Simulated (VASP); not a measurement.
Here is the system:

```cif
data_ClNa
_chemical_formula_sum 'Na1 Cl1'
_space_group_name_H-M_alt 'P 1'
_space_group_IT_number 1
_cell_length_a 3.94696
_cell_length_b 3.94696
_cell_length_c 3.94696
_cell_angle_alpha 60.000
_cell_angle_beta 60.000
_cell_angle_gamma 60.000
loop_
_space_group_symop_operation_xyz
  'x, y, z'
loop_
_atom_site_label
_atom_site_type_symbol
_atom_site_fract_x
_atom_site_fract_y
_atom_site_fract_z
_atom_site_occupancy
Na1 Na 0.00000 0.00000 0.00000 1
Cl1 Cl 0.50000 0.50000 0.50000 1
```

The numbers are results of r2SCAN meta-GGA, VASP's PBE PAW potentials (set 64) (plane waves; VASP), not measurements. Settings: 480 eV cut-off, 8×8×8 Γ-centred mesh, Gaussian smearing of 0.050 eV, potentials Na_pv Cl.

Each relaxation starts from this cell; other phases were not tried.

The cell is relaxed at 15 GPa. What happens?

The volume per atom goes from 21.74 to 16.59 Å³ (-23.7 %), and the conventional cubic cell (the one above is primitive) becomes a = 5.1011 Å, b = 5.1011 Å, c = 5.1011 Å, α = 90.00°, β = 90.00°, γ = 90.00°, space group Fm-3m. The gap on the mesh goes from 6.05 to 7.50 eV.

The cell is relaxed at 30 GPa. What happens?

The volume per atom goes from 21.74 to 14.56 Å³ (-33.0 %), and the conventional cubic cell becomes a = 4.8833 Å, b = 4.8833 Å, c = 4.8833 Å, α = 90.00°, β = 90.00°, γ = 90.00°, space group Fm-3m. The gap on the mesh goes from 6.05 to 7.73 eV.

Failed runs are left out, and for metals the shear rows, which the mesh's noise covers.

The compound is NaCl in the rock salt structure.
